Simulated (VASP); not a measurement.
A convergence study with VASP on MnNi$_{3}$ (space group Pm-3m): one setting is varied, all else stays as given below, so the limit is that of these other settings. Each run relaxes cell and ions; the cell shown is the tightest run's result. The basis is that of the starting cell, so low cut-offs carry a Pulay error.

```
CELL_PARAMETERS angstrom
      3.50581     0.00000     0.00000
      0.00000     3.50581     0.00000
      0.00000     0.00000     3.50581
ATOMIC_POSITIONS crystal
  Mn 0.00000 0.00000 0.00000
  Ni 0.00000 0.50000 0.50000
  Ni 0.50000 0.00000 0.50000
  Ni 0.50000 0.50000 0.00000
```

Calculation: PBEsol GGA, VASP's PBE PAW potentials (set 64) (plane waves; VASP 6.6.1). The tightest run used: 700 eV cut-off, 8×8×8 Γ-centred mesh, first-order Methfessel-Paxton smearing of 0.10 eV, potentials Mn_pv Ni.

The calculation is spin-polarised. Other spin orders were not tried in this run.

The reference is ENCUT = 700, which took about 4 core-minutes. Times come from single runs on busy shared machines, so they are rough: good to a factor of about 2.

**Question.** Of the settings ENCUT = 250; ENCUT = 300; ENCUT = 350; ENCUT = 400; ENCUT = 450; ENCUT = 500; ENCUT = 550; ENCUT = 600; ENCUT = 650; ENCUT = 700, which is the lowest that keeps the difference from the reference in relaxed volume (Å³/atom) within 0.02 from there on, and what does it cost?

**Answer.** ENCUT = 450; its cost over the reference is within a factor of 2.
```
setting      difference in relaxed volume (Å³/atom)  cost over the reference
-----------  --------------------------------------  -----------------------
ENCUT = 250                                   0.464     within a factor of 2
ENCUT = 300                                   0.018                about 1/3
ENCUT = 350                                   0.039                about 1/3
ENCUT = 400                                   0.041                about 1/3
ENCUT = 450                                   0.012     within a factor of 2
ENCUT = 500                                   0.001     within a factor of 2
ENCUT = 550                                   0.000     within a factor of 2
ENCUT = 600                                   0.004     within a factor of 2
ENCUT = 650                                   0.003     within a factor of 2
ENCUT = 700                                   0.000                reference
```

Differences are given without sign; from 250 to 450 eV the cell comes out smaller than the reference. Left out are rungs that failed or repeat a setting and relaxations that didn't move; long series are thinned to 24 rows.

The structure comes from a computed database's MnNi3 entry (Pm-3m); how it stands against other phases isn't given here.
